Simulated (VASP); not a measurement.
OSZICAR of a VASP run on YN (rock salt):

### OSZICAR
```
       N       E                     dE             d eps       ncg     rms          rms(c)
DAV:   1     0.620233946808E+02    0.62023E+02   -0.96087E+03  1128   0.152E+03
DAV:   2    -0.184061481681E+02   -0.80430E+02   -0.74260E+02  1440   0.281E+02
DAV:   3    -0.222759754081E+02   -0.38698E+01   -0.37988E+01  1500   0.547E+01
DAV:   4    -0.224073090578E+02   -0.13133E+00   -0.13126E+00  1428   0.916E+00
DAV:   5    -0.224103077290E+02   -0.29987E-02   -0.29985E-02  1476   0.118E+00    0.395E+01
DAV:   6    -0.191909791009E+02    0.32193E+01   -0.15416E+01  1340   0.314E+01    0.378E+01
DAV:   7    -0.190604733706E+02    0.13051E+00   -0.12047E+00  1420   0.848E+00    0.268E+01
DAV:   8    -0.190478813079E+02    0.12592E-01   -0.21072E-01  1436   0.444E+00    0.771E+00
DAV:   9    -0.190401674413E+02    0.77139E-02   -0.33017E-02  1404   0.154E+00    0.769E-01
DAV:  10    -0.190401645383E+02    0.29029E-05   -0.57224E-04  1420   0.261E-01    0.646E-01
DAV:  11    -0.190402166530E+02   -0.52115E-04   -0.86547E-04  1260   0.327E-01    0.101E-01
DAV:  12    -0.190402122950E+02    0.43580E-05   -0.67070E-05  1332   0.854E-02    0.101E-01
DAV:  13    -0.190402117770E+02    0.51804E-06   -0.40286E-06  1696   0.204E-02    0.385E-02
DAV:  14    -0.190402114524E+02    0.32459E-06   -0.64992E-07  1340   0.852E-03    0.135E-02
DAV:  15    -0.190402112658E+02    0.18656E-06   -0.27384E-07  1260   0.550E-03    0.113E-03
DAV:  16    -0.190402112497E+02    0.16138E-07   -0.51897E-09   680   0.839E-04
   1 F= -.16555769E+02 E0= -.16555725E+02  d E =-.165558E+02
```

Question: Which electronic solver shows in the log?

Answer: It is blocked Davidson (ALGO = Normal, or the opening steps of other solvers). The INCAR had ALGO = Normal.

Question: Can the final energy be trusted as converged?

Answer: Self-consistency was reached. It stopped with EDIFF = 1E-7, NELM = 100, NSW = 40 and EDIFFG = -0.01 after 1 ionic step (PBEsol GGA, plane waves, VASP's PBE PAW potentials (set 64)).

The compound is YN in the rock salt structure. It was relaxed first under an external pressure of 15 GPa.
